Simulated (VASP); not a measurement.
VASP runs on CuZn (CsCl type) share one base input (PBE GGA, plane waves, VASP's PBE PAW potentials (set 64)) and change the settings named in each case.

**KPOINTS**
```
Automatic mesh
0
Gamma
11 11 11
0 0 0
```

### INCAR
```
ALGO = Normal
EDIFF = 1E-6
ENCUT = 400
GGA = PE
ISIF = 2
ISMEAR = 1
LASPH = T
LCHARG = F
LMAXMIX = 4
LREAL = F
LWAVE = F
NELM = 100
PREC = Accurate
SIGMA = 0.1
SYSTEM = CuZn
```

File POSCAR:
```
CuZn
1
    2.9426450000     0.0000000000     0.0000000000
    0.0000000000     3.0217000000     0.0000000000
    0.0000000000     0.0000000000     2.8630930000
Zn Cu
1 1
Direct
  0.5000000000   0.5000000000   0.5000000000
  0.0282090000   0.0000000000   0.0000000000
```

POTCAR, in this order: Zn Cu (PBE.64 set). Program: vasp_std.

```tsv
change	E(σ→0) (eV/atom)	pressure (GPa)	largest force (eV/Å)	−TS (eV)	irreducible k-points
base run	-2.4938	2.75	0.404	0.0000	216
KPOINTS 3×3×3 Monkhorst-Pack mesh	-2.3331	3.30	0.420	0.0004	8
KPOINTS 6×6×6 Monkhorst-Pack mesh	-2.5252	2.67	0.408	-0.0009	27
KPOINTS 10×10×10 Monkhorst-Pack mesh	-2.4924	2.96	0.404	-0.0003	125
KPOINTS 13×13×13 Monkhorst-Pack mesh	-2.4952	2.86	0.405	0.0000	343
```

Left out are runs that ran out of time, are held back, or changed the cell or the kind of run, fixed moments of cells without a moment, rows past the twelfth, gaps on odd meshes, pressures of charged cells and columns that move by less than the noise.

The compound is CuZn in the CsCl type structure. The cell was not relaxed at this level, it is distorted from the ideal structure. The electron count is odd and the run is not spin-polarised, which forces a metal.
